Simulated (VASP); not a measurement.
Input:

```
CELL_PARAMETERS angstrom
      3.08733     0.00000     0.00000
      0.00000     6.61946     0.00000
      0.00000     0.00000    25.12615
ATOMIC_POSITIONS crystal
  F  0.00000 0.50000 0.31638
  F  0.00000 0.00000 0.44810
  F  0.50000 0.80300 0.36828
  F  0.50000 0.19700 0.36828
  F  0.00000 0.50000 0.42018
  F  0.00000 0.50000 0.57983
  F  0.50000 0.30300 0.50000
  F  0.50000 0.69700 0.50000
  F  0.00000 0.00000 0.55190
  F  0.50000 0.80300 0.63172
  F  0.50000 0.19700 0.63172
  F  0.00000 0.50000 0.68362
  Mg 0.00000 0.00000 0.36828
  Mg 0.50000 0.50000 0.36828
  Mg 0.00000 0.50000 0.50000
  Mg 0.50000 0.00000 0.50000
  Mg 0.00000 0.00000 0.63172
  Mg 0.50000 0.50000 0.63172
```

These are PBE GGA, VASP's PBE PAW potentials (set 64) (plane waves; VASP 6.6.1) values and carry that method's errors. Settings: PREC = Normal, LREAL = Auto, EDIFF = 1E-5, 450 eV cut-off, 7×3×1 Γ-centred mesh, Gaussian smearing of 0.050 eV, potentials F Mg.

At this cut-off the stress carries a Pulay error, which pulls relaxed volumes low.

Task: The ions are relaxed. Give the cell that the relaxation ends in.

Result: 
```
CELL_PARAMETERS angstrom
      3.08733     0.00000     0.00000
      0.00000     6.61946     0.00000
      0.00000     0.00000    25.12615
ATOMIC_POSITIONS crystal
  F  0.00000 0.50000 0.31653
  F  0.00000 0.00000 0.44839
  F  0.50000 0.81304 0.36278
  F  0.50000 0.18696 0.36278
  F  0.00000 0.50000 0.41952
  F  0.00000 0.50000 0.58048
  F  0.50000 0.30058 0.50000
  F  0.50000 0.69942 0.50000
  F  0.00000 0.00000 0.55161
  F  0.50000 0.81304 0.63722
  F  0.50000 0.18696 0.63722
  F  0.00000 0.50000 0.68347
  Mg 0.00000 0.00000 0.37102
  Mg 0.50000 0.50000 0.36174
  Mg 0.00000 0.50000 0.50000
  Mg 0.50000 0.00000 0.50000
  Mg 0.00000 0.00000 0.62898
  Mg 0.50000 0.50000 0.63826
```

Task: How much energy does the relaxation gain?

Result: The energy (σ→0) changes by -29.2 meV/atom, in 15 ionic steps.

| step | E(σ→0) (eV) | max force (eV/Å) | pressure (GPa) | volume (Å³) |
|---|---|---|---|---|
| 1 | -92.5966 | 1.364 | -1.68 | 513.49 |
| 2 | -92.9726 | 0.632 | -1.27 | 513.49 |
| 3 | -93.0294 | 0.405 | -0.93 | 513.49 |
| 4 | -93.0860 | 0.230 | -0.88 | 513.49 |
| 5 | -93.0942 | 0.171 | -0.85 | 513.49 |
| 6 | -93.1009 | 0.124 | -0.89 | 513.49 |
| 7 | -93.1009 | 0.143 | -0.89 | 513.49 |
| 8 | -93.1053 | 0.097 | -0.95 | 513.49 |
| 9 | -93.1107 | 0.193 | -1.07 | 513.49 |
| 10 | -93.1134 | 0.168 | -1.10 | 513.49 |
| 11 | -93.1193 | 0.091 | -1.21 | 513.49 |
| 12 | -93.1210 | 0.054 | -1.36 | 513.49 |
| 13 | -93.1220 | 0.040 | -1.31 | 513.49 |
| 14 | -93.1220 | 0.042 | -1.31 | 513.49 |
| 15 | -93.1223 | 0.020 | -1.30 | 513.49 |

The cell is a thin slab with vacuum, built from MgF2 (rutile): (110) face.
